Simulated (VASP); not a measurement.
Input:

```xyz
3
Lattice="0.0000 3.7297 3.7297 3.7297 0.0000 3.7297 3.7297 3.7297 0.0000" Properties=species:S:1:pos:R:3 pbc="T T T"
K      1.8649     1.8649     1.8649
K      5.5946     5.5946     5.6946
S      3.7297     3.7297     0.0000
```

These are PBE GGA, VASP's PBE PAW potentials (set 64) (plane waves; VASP) values and carry that method's errors. Numerical set-up: 480 eV cut-off, 6×6×6 Γ-centred mesh, Gaussian smearing of 0.050 eV, potentials K_sv S.

Give the force on each atom (eV/Å).

```json
[
 {"atom": "K1", "Fx": "0.000", "Fy": "0.000", "Fz": "0.059"},
 {"atom": "K2", "Fx": "0.000", "Fy": "0.000", "Fz": "-0.162"},
 {"atom": "S3", "Fx": "0.000", "Fy": "0.000", "Fz": "0.103"}
]
```

Give the stress tensor in GPa (positive for a compressed cell).

```
0.08  0.19  0.00
0.19  0.08  0.00
0.00  0.00  0.09
```
The pressure is its mean diagonal, 0.08 GPa.

The compound is K2S in the antifluorite structure. This cell was strained or had an atom moved on purpose.
